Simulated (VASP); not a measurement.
Level of theory: PBE GGA with D3 dispersion (zero damping), VASP's PBE PAW potentials (set 64) (plane waves; VASP 6.6.1).

A VASP calculation is set up with these files.

File POSCAR:
```
Pb
1.0
  0.0000000000   2.4856044952   2.4856044952
  2.4856044952   0.0000000000   2.4856044952
  2.4856044952   2.4856044952   0.0000000000
Pb
1
Cartesian
  0.0000000000   0.0000000000   0.0000000000
```

KPOINTS:
```
k-points along high-symmetry lines
15
Line-mode
Reciprocal
  0.000000   0.000000   0.000000 ! GAMMA
  0.500000   0.000000   0.500000 ! X

  0.500000   0.000000   0.500000 ! X
  0.625000   0.250000   0.625000 ! U

  0.375000   0.375000   0.750000 ! K
  0.000000   0.000000   0.000000 ! GAMMA

  0.000000   0.000000   0.000000 ! GAMMA
  0.500000   0.500000   0.500000 ! L

  0.500000   0.500000   0.500000 ! L
  0.500000   0.250000   0.750000 ! W

  0.500000   0.250000   0.750000 ! W
  0.500000   0.000000   0.500000 ! X
```

INCAR:
```
LCHARG  =  F
ICHARG  =  11   # fixed density
NELM  =  100   # most electronic steps
LASPH  =  T   # aspherical one-centre terms
LMAXMIX  =  4   # l cut-off of mixed one-centre charges
ENCUT  =  520
SYSTEM  =  Pb
LWAVE  =  F
IVDW  =  11   # D3, zero damping
SIGMA  =  0.05   # width (eV)
PREC  =  Accurate
ISMEAR  =  0
ALGO  =  Normal   # blocked Davidson
GGA  =  PE
LREAL  =  F   # projection in real space or not
EDIFF  =  1E-7
LORBIT  =  11
```

POTCAR, in this order: Pb_d (PBE.64 set). Program: vasp_std. Read from the step before: CHGCAR.

Output

### OSZICAR
```
       N       E                     dE             d eps       ncg     rms          rms(c)
DAV:   1     0.103435320464E+03    0.10344E+03   -0.74321E+03  2020   0.149E+03
DAV:   2     0.846820558900E+00   -0.10259E+03   -0.10049E+03  2076   0.330E+02
DAV:   3    -0.382811275442E+01   -0.46749E+01   -0.46549E+01  2387   0.813E+01
DAV:   4    -0.392721243539E+01   -0.99100E-01   -0.99072E-01  2424   0.126E+01
DAV:   5    -0.393141617503E+01   -0.42037E-02   -0.42035E-02  2474   0.232E+00
DAV:   6    -0.393161417603E+01   -0.19800E-03   -0.19800E-03  2668   0.410E-01
DAV:   7    -0.393161700201E+01   -0.28260E-05   -0.28262E-05  2494   0.423E-02
DAV:   8    -0.393161706678E+01   -0.64771E-07   -0.65255E-07  1932   0.597E-03
   1 F= -.41724170E+01 E0= -.41715552E+01  d E =-.172345E-02
```

**OUTCAR**
```
 val. band max:        7.4164458364   @ k =   0.5000   0.2500   0.7500

 cond. band min:       7.4312875476   @ k =   0.5000   0.2321   0.7321



 k-point     1 :       0.0000    0.0000    0.0000
  band No.  band energies     occupation
      1      -9.9218      2.00000
      2      -9.9218      2.00000
      3      -9.9218      2.00000
      4      -9.7873      2.00000
      5      -9.7873      2.00000
      6      -4.5279      2.00000
      7      14.4573      0.00000
      8      14.4573      0.00000
      9      14.4573      0.00000
     10      16.8948      0.00000
     11      18.3170      0.00000

 k-point     2 :       0.0357    0.0000    0.0357
  band No.  band energies     occupation
      1      -9.9238      2.00000
      2      -9.9183      2.00000
      3      -9.9183      2.00000
      4      -9.7894      2.00000
      5      -9.7859      2.00000
      6      -4.4957      2.00000
      7      14.2110      0.00000
      8      14.3045      0.00000
      9      14.3045      0.00000
     10      16.7650      0.00000
     11      18.5983      0.00000

 k-point     3 :       0.0714    0.0000    0.0714
  band No.  band energies     occupation
      1      -9.9296      2.00000
      2      -9.9079      2.00000
      3      -9.9079      2.00000
      4      -9.7954      2.00000
      5      -9.7815      2.00000
      6      -4.3987      2.00000
      7      13.6157      0.00000
      8      13.9045      0.00000
      9      13.9045      0.00000
     10      16.4533      0.00000
     11      19.1899      0.00000

 k-point     4 :       0.1071    0.0000    0.1071
  band No.  band energies     occupation
      1      -9.9390      2.00000
      2      -9.8911      2.00000
      3      -9.8911      2.00000
      4      -9.8054      2.00000
      5      -9.7745      2.00000
      6      -4.2372      2.00000
      7      12.8637      0.00000
      8      13.3663      0.00000
      9      13.3663      0.00000
     10      16.0739      0.00000
...
```

The density is held fixed in this step, so its total energy and stress have no physical meaning. Unless said otherwise, spin-orbit coupling is left out, though it shifts the bands of the heavy elements here.

The crystal is Pb in the fcc structure, a metal: the "val. band max" and "cond. band min" in the output are only neighbouring levels at the sampled k-points, not the edges of a gap. It was relaxed first.
